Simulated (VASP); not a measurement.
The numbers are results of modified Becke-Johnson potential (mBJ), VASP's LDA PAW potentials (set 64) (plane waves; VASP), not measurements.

Input for VASP

### INCAR
```
ALGO = Normal
EDIFF = 1E-6
ENCUT = 520
ISIF = 0
ISMEAR = 0
LASPH = T
LCHARG = F
LMAXMIX = 4
LMIXTAU = T
LORBIT = 11
LREAL = F
LWAVE = F
METAGGA = MBJ
NELM = 200
PREC = Accurate
SIGMA = 0.05
SYSTEM = BAs
```

**KPOINTS**
```
Automatic mesh
0
Gamma
5 7 7
0 0 0
```

**KPOINTS_OPT**
```
k-points along high-symmetry lines
15
Line-mode
Reciprocal
  0.000000   0.000000   0.000000 ! GAMMA
  0.500000   0.500000   0.000000 ! S

  0.000000   0.000000   0.000000 ! GAMMA
  0.000000   0.000000   0.500000 ! Z

  0.000000   0.000000   0.000000 ! GAMMA
  0.500000   0.000000   0.000000 ! X

  0.000000   0.000000   0.000000 ! GAMMA
  0.000000   0.500000   0.000000 ! Y

  0.000000   0.000000   0.000000 ! GAMMA
  0.500000   0.000000   0.500000 ! U

  0.000000   0.000000   0.000000 ! GAMMA
  0.000000   0.500000   0.500000 ! T

  0.500000   0.500000   0.000000 ! S
  0.500000   0.500000   0.500000 ! R

  0.000000   0.000000   0.500000 ! Z
  0.500000   0.500000   0.500000 ! R
```

POSCAR:
```
BAs
1
    4.8799238221     0.0000000000     0.0000000000
    0.0000000000     3.4561652137     0.0000000000
    0.0000000000     0.0000000000     3.3287025921
B As
2 2
Direct
  0.9986349104   0.0000000000   0.0000000000
  0.4986349104   0.5000000000   0.5000000000
  0.2513650896   0.0000000000   0.5000000000
  0.7513650896   0.5000000000   0.0000000000
```

POTCAR, in this order: B As (LDA.64 set). Program: vasp_std. Read from the step before: WAVECAR.

What VASP printed:

**OUTCAR**
```
 ion  position               nearest neighbor table
   1  0.999  0.000  0.000-   3 2.07   3 2.07   4 2.11   4 2.11
   2  0.499  0.500  0.500-   4 2.07   4 2.07   3 2.11   3 2.11
   3  0.251  0.000  0.500-   1 2.07   1 2.07   2 2.11   2 2.11
   4  0.751  0.500  0.000-   2 2.07   2 2.07   1 2.11   1 2.11
  LATTYP: Found a simple orthorhombic cell.
 ALAT       =     3.3287025921
 B/A-ratio  =     1.0382919826
 C/A-ratio  =     1.4660137657
 Subroutine PRICEL returns following result:
  LATTYP: Found a body centered orthorhombic cell.
 ALAT       =     3.3287025921
 B/A-ratio  =     1.0382919826
 C/A-ratio  =     1.4660137657
 Subroutine GETGRP returns: Found  4 space group operations
The static configuration has the point symmetry C_2v.
The dynamic configuration has the point symmetry C_2v.
 Subroutine INISYM returns: Found  4 space group operations
 Subroutine IBZKPT returns following result:
 Found     48 irreducible k-points:

 Following reciprocal coordinates:
            Coordinates               Weight
  0.000000  0.000000  0.000000      1.000000
  0.200000  0.000000  0.000000      2.000000
  0.400000  0.000000  0.000000      2.000000
  0.000000  0.142857  0.000000      2.000000
  0.200000  0.142857  0.000000      4.000000
  0.400000  0.142857  0.000000      4.000000
  0.000000  0.285714  0.000000      2.000000
  0.200000  0.285714  0.000000      4.000000
  0.400000  0.285714  0.000000      4.000000
  0.000000  0.428571  0.000000      2.000000
  0.200000  0.428571  0.000000      4.000000
  0.400000  0.428571  0.000000      4.000000
  0.000000  0.000000  0.142857      2.000000
  0.200000  0.000000  0.142857      4.000000
  0.400000  0.000000  0.142857      4.000000
  0.000000  0.142857  0.142857      4.000000
  0.200000  0.142857  0.142857      8.000000
  0.400000  0.142857  0.142857      8.000000
  0.000000  0.285714  0.142857      4.000000
  0.200000  0.285714  0.142857      8.000000
  0.400000  0.285714  0.142857      8.000000
  0.000000  0.428571  0.142857      4.000000
  0.200000  0.428571  0.142857      8.000000
  0.400000  0.428571  0.142857      8.000000
  0.000000  0.000000  0.285714      2.000000
  0.200000  0.000000  0.285714      4.000000
  0.400000  0.000000  0.285714      4.000000
  0.000000  0.142857  0.285714      4.000000
  0.200000  0.142857  0.285714      8.000000
  0.400000  0.142857  0.285714      8.000000
  0.000000  0.285714  0.285714      4.000000
  0.200000  0.285714  0.285714      8.000000
  0.400000  0.285714  0.285714      8.000000
  0.000000  0.428571  0.285714      4.000000
  0.200000  0.428571  0.285714      8.000000
  0.400000  0.428571  0.285714      8.000000
  0.000000  0.000000  0.428571      2.000000
  0.200000  0.000000  0.428571      4.000000
  0.400000  0.000000  0.428571      4.000000
  0.000000  0.142857  0.428571      4.000000
   k-points           NKPTS =     48   k-points in BZ     NKDIM =     48   number of bands    NBANDS=     12
   number of dos      NEDOS =    301   number of ions     NIONS =      4
   total plane-waves  NPLWV =  28224
   dimension x,y,z NGX =    36 NGY =   28 NGZ =   28
   dimension x,y,z NGXF=    72 NGYF=   56 NGZF=   56
   ions per type =               2   2
   PREC   = accura    normal or accurate (medium, high low for compatibility)
   ISTART =      1    job   : 0-new  1-cont  2-samecut
   ICHARG =      0    charge: 1-file 2-atom 10-const
   ISPIN  =      1    spin polarized calculation?
   LNONCOLLINEAR =      F non collinear calculations
   LSORBIT =      F    spin-orbit coupling
...
```

OSZICAR:
```
       N       E                     dE             d eps       ncg     rms          rms(c)
DAV:   1    -0.671876844054E+02   -0.67188E+02   -0.23493E+00  1152   0.172E+01    0.169E+00
DAV:   2    -0.674071185704E+02   -0.21943E+00   -0.20215E+00  1160   0.138E+01    0.350E+00
DAV:   3    -0.675056551933E+02   -0.98537E-01   -0.75414E-02  1508   0.188E+00    0.414E+00
DAV:   4    -0.671257154654E+02    0.37994E+00   -0.55070E-03  1316   0.842E-01    0.338E+00
DAV:   5    -0.663883123324E+02    0.73740E+00   -0.10453E-01  1312   0.235E+00    0.193E+00
DAV:   6    -0.660372419510E+02    0.35107E+00   -0.83364E-03  1324   0.737E-01    0.125E+00
DAV:   7    -0.659215035440E+02    0.11574E+00   -0.31361E-03  1336   0.541E-01    0.942E-01
DAV:   8    -0.659912959939E+02   -0.69792E-01   -0.87574E-03  1428   0.687E-01    0.612E-01
DAV:   9    -0.659797242199E+02    0.11572E-01   -0.36287E-03  1424   0.381E-01    0.229E-01
DAV:  10    -0.659651719618E+02    0.14552E-01   -0.45545E-04  1536   0.157E-01    0.776E-02
DAV:  11    -0.659641961194E+02    0.97584E-03   -0.29869E-04  1208   0.162E-01    0.703E-02
DAV:  12    -0.659756268360E+02   -0.11431E-01   -0.22617E-04  1264   0.129E-01    0.379E-02
DAV:  13    -0.659780347673E+02   -0.24079E-02   -0.34264E-05  1236   0.546E-02    0.303E-02
DAV:  14    -0.659791654435E+02   -0.11307E-02   -0.35598E-06  1352   0.182E-02    0.215E-02
DAV:  15    -0.659826905465E+02   -0.35251E-02   -0.13517E-06   844   0.112E-02    0.372E-03
DAV:  16    -0.659819166830E+02    0.77386E-03   -0.67496E-07   628   0.844E-03    0.282E-03
DAV:  17    -0.659818651561E+02    0.51527E-04   -0.34421E-07   628   0.429E-03    0.325E-04
DAV:  18    -0.659817359879E+02    0.12917E-03   -0.11258E-07   616   0.254E-03    0.683E-04
DAV:  19    -0.659816974961E+02    0.38492E-04   -0.21440E-08   612   0.151E-03    0.427E-04
DAV:  20    -0.659817029260E+02   -0.54300E-05   -0.55144E-09   612   0.574E-04    0.323E-04
DAV:  21    -0.659816984428E+02    0.44832E-05   -0.15108E-09   608   0.324E-04    0.313E-04
DAV:  22    -0.659816817074E+02    0.16735E-04   -0.11917E-09   612   0.276E-04    0.115E-04
DAV:  23    -0.659816787633E+02    0.29441E-05   -0.36132E-10   604   0.138E-04    0.702E-05
DAV:  24    -0.659816676521E+02    0.11111E-04   -0.13971E-10   612   0.853E-05    0.129E-05
DAV:  25    -0.659816675600E+02    0.92082E-07   -0.33769E-11   608   0.465E-05
   1 F= -.65981668E+02 E0= -.65981668E+02  d E =-.146479E-12
       N       E                     dE             ncg
       N       E                     dE             ncg
       N       E                     dE             ncg
```

**OUTCAR**
```
------------------------ aborting loop because EDIFF is reached ----------------------------------------
  volume of cell :       56.14
      direct lattice vectors                 reciprocal lattice vectors
     4.879923822  0.000000000  0.000000000     0.204921232  0.000000000  0.000000000
     0.000000000  3.456165214  0.000000000     0.000000000  0.289338020  0.000000000
     0.000000000  0.000000000  3.328702592     0.000000000  0.000000000  0.300417346
  FREE ENERGIE OF THE ION-ELECTRON SYSTEM (eV)
  ---------------------------------------------------
  free  energy   TOTEN  =       -65.9816675600 eV

  energy  without entropy=      -65.9816675600  energy(sigma->0) =      -65.98166756

     CMBJ =    1.0000

     CMBJA=   -0.0120

     CMBJB=    1.0230

     CMBJE=    0.5000

    CMBJ =    1.2128

 total charge

# of ion       s       p       d       tot
------------------------------------------
    1        0.667   1.126   0.000   1.792
    2        0.667   1.126   0.000   1.792
    3        1.189   1.681   0.096   2.966
    4        1.189   1.681   0.096   2.966
--------------------------------------------------
tot          3.711   5.614   0.191   9.516
```
(Selected blocks of OUTCAR.)

### OUTCAR
```
 val. band max:        6.0653409077   @ k =   0.0000   0.0000   0.0000

 cond. band min:       7.6098312420   @ k =   0.0000   0.4286   0.4286


 Fermi energy:         6.2916290864

 k-point     1 :       0.0000    0.0000    0.0000
  band No.  band energies     occupation
      1      -9.1274      2.00000
      2      -5.1198      2.00000
      3      -2.6144      2.00000
      4       1.8965      2.00000
      5       2.4455      2.00000
      6       5.7219      2.00000
      7       5.7822      2.00000
      8       6.0653      2.00000
      9       7.6974      0.00000
     10       8.4704      0.00000
     11       9.3019      0.00000
     12       9.5376      0.00000

 k-point     2 :       0.2000    0.0000    0.0000
  band No.  band energies     occupation
      1      -8.9188      2.00000
      2      -6.0262      2.00000
      3      -1.4384      2.00000
      4       2.1129      2.00000
      5       2.6546      2.00000
      6       4.7510      2.00000
      7       5.0038      2.00000
      8       5.3833      2.00000
      9       7.6981      0.00000
     10       8.9988      0.00000
     11       9.2197      0.00000
     12      10.3607      0.00000

 k-point     3 :       0.4000    0.0000    0.0000
  band No.  band energies     occupation
      1      -8.3005      2.00000
      2      -7.3023      2.00000
      3       0.6117      2.00000
      4       2.7505      2.00000
      5       2.7854      2.00000
      6       3.2681      2.00000
      7       3.7640      2.00000
      8       4.2333      2.00000
      9       7.9601      0.00000
     10       8.5356      0.00000
     11      10.2728      0.00000
     12      11.8159      0.00000

 k-point     4 :       0.0000    0.1429    0.0000
  band No.  band energies     occupation
      1      -8.9186      2.00000
      2      -5.1139      2.00000
      3      -2.4849      2.00000
      4       1.0583      2.00000
      5       2.6235      2.00000
      6       4.3327      2.00000
...
```

mBJ is a potential without an energy functional, so only the levels count.

The compound is BAs in the zinc blende structure. This cell is a film held at an in-plane strain of +3 % and +3 %.
